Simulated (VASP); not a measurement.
OSZICAR of a VASP run on ZnSnO3 (space group R3c):

OSZICAR:
```
       N       E                     dE             d eps       ncg     rms          rms(c)
DAV:   1     0.107122059591E+04    0.10712E+04   -0.35911E+04  2992   0.218E+03
DAV:   2     0.137065966375E+03   -0.93415E+03   -0.90280E+03  3104   0.613E+02
DAV:   3    -0.519312922971E+02   -0.18900E+03   -0.18464E+03  3132   0.237E+02
DAV:   4    -0.651247254081E+02   -0.13193E+02   -0.13040E+02  3568   0.686E+01
DAV:   5    -0.654950120853E+02   -0.37029E+00   -0.36918E+00  3416   0.123E+01    0.183E+01
DAV:   6    -0.575740280538E+02    0.79210E+01   -0.27107E+01  5376   0.103E+02    0.963E+00
DAV:   7    -0.581716245438E+02   -0.59760E+00   -0.79495E+00  3128   0.149E+01    0.608E+00
DAV:   8    -0.581052073669E+02    0.66417E-01   -0.16825E+00  4188   0.831E+00    0.266E+00
DAV:   9    -0.580252352000E+02    0.79972E-01   -0.18459E-01  4308   0.424E+00    0.842E-01
DAV:  10    -0.580171959157E+02    0.80393E-02   -0.71723E-02  3864   0.151E+00    0.176E-01
DAV:  11    -0.580174939501E+02   -0.29803E-03   -0.40070E-03  3860   0.534E-01    0.940E-02
DAV:  12    -0.580175590135E+02   -0.65063E-04   -0.72702E-04  3372   0.347E-01    0.335E-02
DAV:  13    -0.580175736172E+02   -0.14604E-04   -0.11380E-04  3972   0.729E-02    0.324E-02
DAV:  14    -0.580175649557E+02    0.86615E-05   -0.62996E-05  3716   0.552E-02    0.199E-02
DAV:  15    -0.580175632918E+02    0.16639E-05   -0.12952E-05  3460   0.545E-02    0.751E-03
DAV:  16    -0.580175633163E+02   -0.24509E-07   -0.14324E-06  1932   0.968E-03
   1 F= -.58017563E+02 E0= -.58017563E+02  d E =-.295958E-39
```

**Question.** Which electronic solver shows in the log?

**Answer.** It is blocked Davidson (ALGO = Normal, or the opening steps of other solvers). The INCAR had ALGO = Normal.

**Question.** Can the final energy be trusted as converged?

**Answer.** Self-consistency was reached. It stopped with EDIFF = 1E-6, NELM = 100 (PBEsol GGA + U (Dudarev), plane waves, VASP's PBE PAW potentials (set 64)).

The structure comes from a computed database's ZnSnO3 entry; how it stands against other phases isn't given here. The cell was scaled and not relaxed: it is stretched well past its equilibrium volume (pressure about -22 GPa), so the energy is not that of the equilibrium crystal. The run is one of a series of settings (LDAU = .TRUE., LDAUJ = 0 0 0, LDAUL = 2 -1 -1, LDAUTYPE = 2, LDAUU = 5.0 0 0 against the base run), some of them coarse on purpose.
